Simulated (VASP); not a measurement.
The input files of a VASP run:

INCAR:
```
SYSTEM = Be
PREC = Accurate
ENCUT = 400
EDIFF = 1E-6
NELM = 100
ALGO = Normal
LREAL = .FALSE.
LASPH = .TRUE.
ISMEAR = 1
SIGMA = 0.1
GGA = PE
LWAVE = .FALSE.
LCHARG = .FALSE.
ISIF = 2
```

File POSCAR:
```
Be
1
    1.1450000000    -1.9831980000     0.0000000000
    1.1450000000     1.9831980000     0.0000000000
    0.0000000000     0.0000000000     3.5800000000
Be
2
Cartesian
  0.3333330000   0.6666670000   0.2500000000
  0.6666670000   0.3333330000   0.7500000000
```

KPOINTS:
```
Automatic mesh
0
Gamma
14 14 8
0 0 0
```

POTCAR, in this order: Be (PBE.64 set). Program: vasp_std.

What VASP printed:

File standard output:
```
 POSCAR found type information on POSCAR Be
 POSCAR found :  1 types and       2 ions
 Reading from existing POTCAR
 Reading from existing POTCAR
 LDA part: xc-table for (Slater+PW92), standard interpolation

 -----------------------------------------------------------------------------
|                                                                             |
|           W    W    AA    RRRRR   N    N  II  N    N   GGGG   !!!           |
|           W    W   A  A   R    R  NN   N  II  NN   N  G    G  !!!           |
|           W    W  A    A  R    R  N N  N  II  N N  N  G       !!!           |
|           W WW W  AAAAAA  RRRRR   N  N N  II  N  N N  G  GGG   !            |
|           WW  WW  A    A  R   R   N   NN  II  N   NN  G    G                |
|           W    W  A    A  R    R  N    N  II  N    N   GGGG   !!!           |
|                                                                             |
|     The distance between some ions is very small. Please check the          |
|     nearest-neighbor list in the OUTCAR file.                               |
|     I HOPE YOU KNOW WHAT YOU ARE DOING!                                     |
|                                                                             |
 -----------------------------------------------------------------------------

 POSCAR, INCAR and KPOINTS ok, starting setup
 WAVECAR not read
 entering main loop
       N       E                     dE             d eps       ncg     rms          rms(c)
DAV:   1     0.276471135170E+02    0.27647E+02   -0.15988E+03  9666   0.447E+02
DAV:   2     0.209090526628E+02   -0.67381E+01   -0.65067E+01 13530   0.776E+01
DAV:   3     0.208313323261E+02   -0.77720E-01   -0.77412E-01 11220   0.802E+00
DAV:   4     0.208312020172E+02   -0.13031E-03   -0.13030E-03 14874   0.348E-01
DAV:   5     0.208312019584E+02   -0.58747E-07   -0.59101E-07 11424   0.445E-03    0.630E+00
DAV:   6     0.232735222286E+02    0.24423E+01   -0.37093E+00 11592   0.136E+01    0.283E+00
DAV:   7     0.237655701743E+02    0.49205E+00   -0.19353E+00 12204   0.769E+00    0.485E-01
DAV:   8     0.237630378379E+02   -0.25323E-02   -0.87300E-03 11118   0.919E-01    0.196E-01
DAV:   9     0.237622895861E+02   -0.74825E-03   -0.73700E-04 13446   0.193E-01    0.259E-02
DAV:  10     0.237622558985E+02   -0.33688E-04   -0.36221E-05 12534   0.462E-02    0.129E-02
DAV:  11     0.237622550031E+02   -0.89544E-06   -0.22013E-06 13254   0.127E-02
   1 F= 0.23762255E+02 E0= 0.23762274E+02  d E =-.577180E-04
```

**OUTCAR**
```
------------------------ aborting loop because EDIFF is reached ----------------------------------------
  FORCE on cell =-STRESS in cart. coord.  units (eV):
  Direction    XX          YY          ZZ          XY          YZ          ZX
  --------------------------------------------------------------------------------------
  Total       11.4753743     11.9766824     31.0025332    -15.6004613    -21.1355081     21.1517953
  in kB     1130.8183784   1180.2188060   3055.0841653  -1537.3170322  -2082.7574225   2084.3624113
  external PRESSURE =    1788.7071165 kB  Pullay stress =       0.0000000 kB
  volume of cell :       16.26
      direct lattice vectors                 reciprocal lattice vectors
     1.145000000 -1.983198000  0.000000000     0.436681223 -0.252118044  0.000000000
     1.145000000  1.983198000  0.000000000     0.436681223  0.252118044  0.000000000
     0.000000000  0.000000000  3.580000000     0.000000000  0.000000000  0.279329609
 POSITION                                       TOTAL-FORCE (eV/Angst)
 -----------------------------------------------------------------------------------
      1.47833     -1.31653      0.25000       -42.304315     42.270878    -62.183298
      0.66667      0.33333      0.75000        42.304315    -42.270878     62.183298
 -----------------------------------------------------------------------------------
    total drift:                                0.000000     -0.000000     -0.000001
  FREE ENERGIE OF THE ION-ELECTRON SYSTEM (eV)
  ---------------------------------------------------
  free  energy   TOTEN  =        23.7622550031 eV

  energy  without entropy=       23.7623127211  energy(sigma->0) =       23.76227424
```
(Selected blocks of OUTCAR.)

Problem. Read the log: what went wrong, and how is it fixed?

Solution. The cause: fractional coordinates stand under the word Cartesian. The run ends without an error. Against the sound run, the energy per atom (σ→0) rises by 15.640 eV/atom; the pressure rises by 181.93 GPa; the largest force increases by 86.274 eV/Å. To mend it, correct POSCAR.
File POSCAR:
```
Be
1
    1.1450000000    -1.9831980000     0.0000000000
    1.1450000000     1.9831980000     0.0000000000
    0.0000000000     0.0000000000     3.5800000000
Be
2
Direct
  0.3333330000   0.6666670000   0.2500000000
  0.6666670000   0.3333330000   0.7500000000
```
The mended run (PBE GGA, plane waves, VASP's PBE PAW potentials (set 64)) converges, and its OSZICAR ends with
```
   1 F= -.75175487E+01 E0= -.75174499E+01  d E =-.296529E-03
```

The compound is Be in the hcp structure. The cell was not relaxed at this level, atoms are displaced from their ideal sites.
